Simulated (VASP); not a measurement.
Ni5C2, a slab with vacuum:

```xyz
7
Lattice="2.4920 0.0000 0.0000 -1.2460 2.1581 0.0000 0.0000 0.0000 23.8360" Properties=species:S:1:pos:R:3 pbc="T T T"
Ni    0.0000    0.0000    6.5000
Ni    0.0000    1.4388    8.5340
Ni    1.2460    0.7194   10.5680
Ni    0.0000    0.0000   12.6020
Ni    0.0000    1.4388   14.6360
C     0.0000    1.4388   17.3360
C     1.2460    0.7194   17.3360
```

The cell was built by a generator and needn't be a form met in nature.

Base run:

```yaml
Program: VASP 6.6.1
Functional: PBE
Potentials_or_basis: VASP PAW PBE potentials, release 64 (Ni, C)
Cutoff: 520 eV
k_mesh: 12 × 12 × 1
Occupations: fermi-dirac, width 0.05 eV
Spin: collinear spin, ferromagnetic start
Starting_moments: "[1.0, 1.0, 1.0, 1.0, 1.0, 0.0, 0.0] μB"
```

Its results: band gap on the k mesh none (metal or under the smearing width); net moment 3.44 μB per cell; site moments Ni +0.71, +0.72, +0.69, +0.68; C -0.01, +0.01 μB; largest force 0.229 eV/Å.

Problem. After a change of settings the same cell gave: band gap on the k mesh none (metal or under the smearing width); net moment 3.19 μB per cell; site moments Ni +0.64, +0.66, +0.61; C -0.00, +0.01 μB; largest force 0.726 eV/Å. Which change was it?
A. functional from PBE to LDA; potentials or basis from VASP PAW PBE potentials, release 64 (Ni, C) to VASP PAW LDA potentials, release 64 (Ni, C)
B. dispersion from none to D4
C. dispersion from none to TS
D. dispersion from none to D3(BJ)

Solution. A.

Timing: 5 timed runs behind this (inputs of 7 atoms) took 11 to 12 min of wall time each (median 12 min), on one MPI rank of Intel Xeon Platinum 8488C (Sapphire Rapids). Of these: LDA single point, 11 min; PBE+D4 single point, 12 min; PBE+D3(BJ) single point, 12 min; PBE single point, 12 min. Launch command: `mpirun -np 1 vasp_std > vasp.out`. The times give a sense of scale, and aren't a controlled comparison. The hosts were shared with other jobs.
